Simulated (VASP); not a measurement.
Computed with PBE GGA, VASP's PBE PAW potentials (set 64) (plane waves; VASP).

VASP input:

### INCAR
```
SYSTEM = Na(100) slab
PREC = Normal
ENCUT = 400
EDIFF = 1E-5
NELM = 100
ALGO = Normal
LREAL = .FALSE.
LASPH = .TRUE.
ISMEAR = 1
SIGMA = 0.1
GGA = PE
LWAVE = .TRUE.
LCHARG = .FALSE.
NELMIN = 4
LDIPOL = .TRUE.
IDIPOL = 3
DIPOL = 0.5 0.5 0.5
IBRION = 2
ISIF = 2
NSW = 50
EDIFFG = -0.03
```

**KPOINTS**
```
Automatic
0
gamma
  7 7 1
0 0 0
```

**POSCAR**
```
Na(100) slab
1.0
  4.1889294526   0.0000000000   0.0000000000
  0.0000000000   4.1889294526   0.0000000000
  0.0000000000   0.0000000000  27.3165399515
Na
6
Cart
  2.0944647263   0.0000000000   8.4220990151
  0.0000000000   2.0944647263  10.5165673994
  2.0944647263   0.0000000000  12.6110357836
  0.0000000000   2.0944647263  14.7055041679
  2.0944647263   0.0000000000  16.7999725521
  0.0000000000   2.0944647263  18.8944409364
```

POTCAR, in this order: Na_pv (PBE.64 set). Program: vasp_std.

The run wrote:

OSZICAR:
```
       N       E                     dE             d eps       ncg     rms          rms(c)
DAV:   1     0.235040717755E+03    0.23504E+03   -0.19830E+04   740   0.111E+03
DAV:   2     0.394909545083E+01   -0.23109E+03   -0.22956E+03   510   0.361E+02
DAV:   3    -0.746014647906E+01   -0.11409E+02   -0.11264E+02   575   0.982E+01
DAV:   4    -0.768713162060E+01   -0.22699E+00   -0.22700E+00   564   0.135E+01
DAV:   5    -0.769325137690E+01   -0.61198E-02   -0.61197E-02   577   0.232E+00    0.929E-01
DAV:   6    -0.739751694911E+01    0.29573E+00   -0.14072E+00   573   0.524E+00    0.492E-01
DAV:   7    -0.737039631958E+01    0.27121E-01   -0.65149E-02   586   0.126E+00    0.325E-01
DAV:   8    -0.735247225685E+01    0.17924E-01   -0.67618E-02   512   0.753E-01    0.877E-02
DAV:   9    -0.735225943209E+01    0.21282E-03   -0.13941E-02   595   0.484E-01    0.766E-02
DAV:  10    -0.735364418037E+01   -0.13847E-02   -0.98217E-03   585   0.237E-01    0.349E-02
DAV:  11    -0.735304381085E+01    0.60037E-03   -0.26201E-03   425   0.104E-01    0.234E-02
DAV:  12    -0.735336938998E+01   -0.32558E-03   -0.99990E-04   584   0.997E-02    0.129E-02
DAV:  13    -0.735339173844E+01   -0.22348E-04   -0.86687E-05   362   0.724E-02    0.724E-03
DAV:  14    -0.735350469998E+01   -0.11296E-03   -0.87938E-05   343   0.291E-02    0.367E-03
DAV:  15    -0.735351903118E+01   -0.14331E-04   -0.83392E-06   345   0.150E-02    0.264E-03
DAV:  16    -0.735355418191E+01   -0.35151E-04   -0.15557E-05   347   0.154E-02    0.180E-03
DAV:  17    -0.735356393888E+01   -0.97570E-05   -0.53645E-06   346   0.121E-02
   1 F= -.73535639E+01 E0= -.73523760E+01  d E =-.735356E+01
```

OUTCAR:
```
------------------------ aborting loop because EDIFF is reached ----------------------------------------
  FORCE on cell =-STRESS in cart. coord.  units (eV):
  Direction    XX          YY          ZZ          XY          YZ          ZX
  --------------------------------------------------------------------------------------
  Total       -0.6872669     -0.6872669     -0.3364887      0.0000000      0.0000000      0.0000000
  in kB       -2.2972287     -2.2972287     -1.1247326      0.0000000      0.0000000      0.0000000
  external PRESSURE =      -1.9063967 kB  Pullay stress =       0.0000000 kB
  volume of cell :      479.33
      direct lattice vectors                 reciprocal lattice vectors
     4.188929453  0.000000000  0.000000000     0.238724479  0.000000000  0.000000000
     0.000000000  4.188929453  0.000000000     0.000000000  0.238724479  0.000000000
     0.000000000  0.000000000 27.316539952     0.000000000  0.000000000  0.036607857
 POSITION                                       TOTAL-FORCE (eV/Angst)
 -----------------------------------------------------------------------------------
      2.09446      0.00000      8.42210        -0.000000      0.000000     -0.007282
      0.00000      2.09446     10.51657         0.000000     -0.000000      0.014473
      2.09446      0.00000     12.61104        -0.000000      0.000000      0.027582
      0.00000      2.09446     14.70550         0.000000      0.000000     -0.027582
      2.09446      0.00000     16.79997         0.000000      0.000000     -0.014473
      0.00000      2.09446     18.89444         0.000000      0.000000      0.007282
 -----------------------------------------------------------------------------------
    total drift:                               -0.000000     -0.000000      0.000000
  FREE ENERGIE OF THE ION-ELECTRON SYSTEM (eV)
  ---------------------------------------------------
  free  energy   TOTEN  =        -7.3535639389 eV

  energy  without entropy=       -7.3500001261  energy(sigma->0) =       -7.35237600

 reached required accuracy - stopping structural energy minimisation
```
(Selected blocks of OUTCAR.)

The cell is a thin slab with vacuum, built from Na (bcc): (100) face.
